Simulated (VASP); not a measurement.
All values below come from PBEsol GGA, VASP's PBE PAW potentials (set 64) (plane waves; VASP 6.6.1).

Input for VASP

### POSCAR
```
CoSn
1
    5.2460400000     0.0000000000     0.0000000000
   -2.6230200000     4.5432040000     0.0000000000
    0.0000000000     0.0000000000     4.1875900000
Co Sn
3 3
Direct
  0.0017380000   0.4800170000  -0.0118110000
  0.5107860000   0.0153200000  -0.0281300000
  0.5022650000   0.5101720000  -0.0194160000
  0.6677500000   0.3478370000   0.5065850000
  0.3334270000   0.6497950000   0.5402940000
 -0.0159660000  -0.0031410000   0.0124770000
```

INCAR:
```
ALGO = Normal
EDIFF = 1E-6
ENCUT = 300
GGA = PS
ISIF = 2
ISMEAR = 1
LASPH = T
LCHARG = F
LMAXMIX = 4
LREAL = F
LWAVE = F
NELM = 100
PREC = Accurate
SIGMA = 0.1
SYSTEM = CoSn
```

File KPOINTS:
```
kpoints
0
Gamma
 6 6 6
0 0 0
```

POTCAR, in this order: Co Sn_d (PBE.64 set). Program: vasp_std.

What VASP printed:

OSZICAR:
```
       N       E                     dE             d eps       ncg     rms          rms(c)
DAV:   1     0.573766183458E+03    0.57377E+03   -0.22937E+04  9302   0.193E+03
DAV:   2     0.433060053122E+02   -0.53046E+03   -0.51894E+03  9184   0.517E+02
DAV:   3    -0.358435757791E+02   -0.79150E+02   -0.77603E+02  9650   0.197E+02
DAV:   4    -0.391680970074E+02   -0.33245E+01   -0.32987E+01 10783   0.462E+01
DAV:   5    -0.392659414567E+02   -0.97844E-01   -0.97782E-01 12867   0.700E+00    0.160E+01
DAV:   6    -0.411229643813E+02   -0.18570E+01   -0.40977E+01 10451   0.582E+01    0.177E+01
DAV:   7    -0.369265943421E+02    0.41964E+01   -0.21712E+01 10511   0.573E+01    0.105E+01
DAV:   8    -0.370961138071E+02   -0.16952E+00   -0.76078E+00 11452   0.373E+01    0.113E+01
DAV:   9    -0.362478045444E+02    0.84831E+00   -0.39284E+00 11356   0.191E+01    0.201E+00
DAV:  10    -0.362508088706E+02   -0.30043E-02   -0.45943E-01 10014   0.696E+00    0.240E+00
DAV:  11    -0.362216982573E+02    0.29111E-01   -0.17816E-01 10568   0.544E+00    0.755E-01
DAV:  12    -0.362175915240E+02    0.41067E-02   -0.16408E-02 10507   0.132E+00    0.299E-01
DAV:  13    -0.362169875647E+02    0.60396E-03   -0.38581E-03 12001   0.589E-01    0.646E-02
DAV:  14    -0.362169981002E+02   -0.10535E-04   -0.61084E-04  9800   0.254E-01    0.343E-02
DAV:  15    -0.362169977585E+02    0.34172E-06   -0.78307E-05 11876   0.763E-02    0.286E-02
DAV:  16    -0.362169929202E+02    0.48383E-05   -0.23666E-05 11811   0.700E-02    0.529E-03
DAV:  17    -0.362169930502E+02   -0.13002E-06   -0.30037E-06  7690   0.186E-02
   1 F= -.36216993E+02 E0= -.36217154E+02  d E =0.483738E-03
```

File OUTCAR:
```
------------------------ aborting loop because EDIFF is reached ----------------------------------------
  FORCE on cell =-STRESS in cart. coord.  units (eV):
  Direction    XX          YY          ZZ          XY          YZ          ZX
  --------------------------------------------------------------------------------------
  Total        1.2809267     -0.0627428      2.2322051     -0.7713665     -0.9639409      0.6884890
  in kB       20.5625446     -1.0072022     35.8332898    -12.3826426    -15.4740142     11.0522222
  external PRESSURE =      18.4628774 kB  Pullay stress =       0.0000000 kB
  volume of cell :       99.81
      direct lattice vectors                 reciprocal lattice vectors
     5.246040000  0.000000000  0.000000000     0.190619972  0.110054490  0.000000000
    -2.623020000  4.543204000  0.000000000     0.000000000  0.220108980  0.000000000
     0.000000000  0.000000000  4.187590000     0.000000000  0.000000000  0.238800838
 POSITION                                       TOTAL-FORCE (eV/Angst)
 -----------------------------------------------------------------------------------
     -1.24998      2.18082      4.13813        -0.745380      0.678390      1.458080
      2.63942      0.06960      4.06979        -0.748747     -0.426580      1.418714
      1.29671      2.31782      4.10628         0.940482     -0.569099      2.277254
      2.59066      1.58029      2.12137         0.433256     -0.429529     -1.390418
      0.04475      2.95215      2.26253        -0.925435      0.948142     -3.653271
      2.54750      4.52893      0.05225         1.045825     -0.201325     -0.110360
 -----------------------------------------------------------------------------------
    total drift:                               -0.001676      0.000968      0.000574
  FREE ENERGIE OF THE ION-ELECTRON SYSTEM (eV)
  ---------------------------------------------------
  free  energy   TOTEN  =       -36.2169930502 eV

  energy  without entropy=      -36.2174767882  energy(sigma->0) =      -36.21715430
```
(Selected blocks of OUTCAR.)

**OUTCAR**
```
 val. band max:       10.0105134769   @ k =   0.1667   0.5000   0.3333

 cond. band min:      10.0218371586   @ k =   0.1667   0.1667   0.3333


 Fermi energy:        10.0113045651

 k-point     1 :       0.0000    0.0000    0.0000
  band No.  band energies     occupation
      1     -11.3653      2.00000
      2     -11.3126      2.00000
      3     -11.2705      2.00000
      4     -11.2522      2.00000
      5     -11.2479      2.00000
      6     -11.2116      2.00000
      7     -11.1840      2.00000
      8     -11.1761      2.00000
      9     -11.1468      2.00000
     10     -11.1231      2.00000
     11     -11.1040      2.00000
     12     -11.1017      2.00000
     13     -11.0883      2.00000
     14     -11.0702      2.00000
     15     -11.0168      2.00000
     16      -1.5591      2.00000
     17       3.1451      2.00000
     18       4.5827      2.00000
     19       5.6275      2.00000
     20       6.0140      2.00000
     21       6.6369      2.00000
     22       6.7771      2.00000
     23       7.1446      2.00000
     24       7.4828      2.00000
     25       7.6386      2.00000
     26       7.8844      2.00000
     27       7.9981      2.00000
     28       8.2884      2.00000
     29       8.3623      2.00000
     30       9.4201      2.00000
     31       9.4683      2.00000
     32       9.5215      2.00000
     33       9.5531      2.00000
     34       9.5777      2.00000
     35      10.4477     -0.00000
     36      10.5658     -0.00000
     37      11.2951     -0.00000
     38      11.4289     -0.00000
     39      12.8675      0.00000
     40      13.7752      0.00000
     41      15.0096      0.00000

 k-point     2 :       0.1667    0.0000    0.0000
  band No.  band energies     occupation
      1     -11.3628      2.00000
      2     -11.3286      2.00000
      3     -11.2844      2.00000
      4     -11.2674      2.00000
      5     -11.2515      2.00000
      6     -11.2012      2.00000
      7     -11.1933      2.00000
...
```

At this cut-off the stress carries a Pulay error, which pulls relaxed volumes low. Unless said otherwise, spin-orbit coupling is left out, though it shifts the bands of the heavy elements here.

The structure is a computed database's hexagonal CoSn entry with its atoms shifted at random off their symmetric sites, hence the large forces; how it stands against other phases isn't given here. The cell was not relaxed at this level. The run is not spin-polarised, so no magnetic state was tried. The electron count is odd and the run is not spin-polarised, which forces a metal.
